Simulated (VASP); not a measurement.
A 63-atom supercell of C (diamond) holds a Sn–vacancy pair (one Sn in place of two neighbouring C atoms) in charge state +1. It is relaxed twice with PBE, and HSE06 energies are then computed at these fixed geometries, with the total moment held at 1 and at 3 μB. In the 3 μB state Sn sits between the two empty C sites, with six C neighbours at 2.11 Å. Calculation: HSE06 screened hybrid, VASP's PBE PAW potentials (set 64) (plane waves; VASP). Run with PREC = Normal, LREAL = Auto, ISYM = 0, NELECT = 251.0, EDIFF = 1E-5, 400 eV cut-off, 1×1×1 Γ-centred mesh, Gaussian smearing of 0.050 eV, potentials C Sn.

The cell is charged, with a uniform compensating background. The supercell is sampled at Γ alone, which is coarse: total energies, pressure and levels can be off, energies of defects by several tenths of an eV.

**Question.** Which spin state lies lower, and by how much?

**Answer.** The state with 1 μB lies lower, by 1.70 eV.

The cell is a supercell with a defect, built from C (diamond). The cell's shape and the atomic positions come from PBE relaxations.
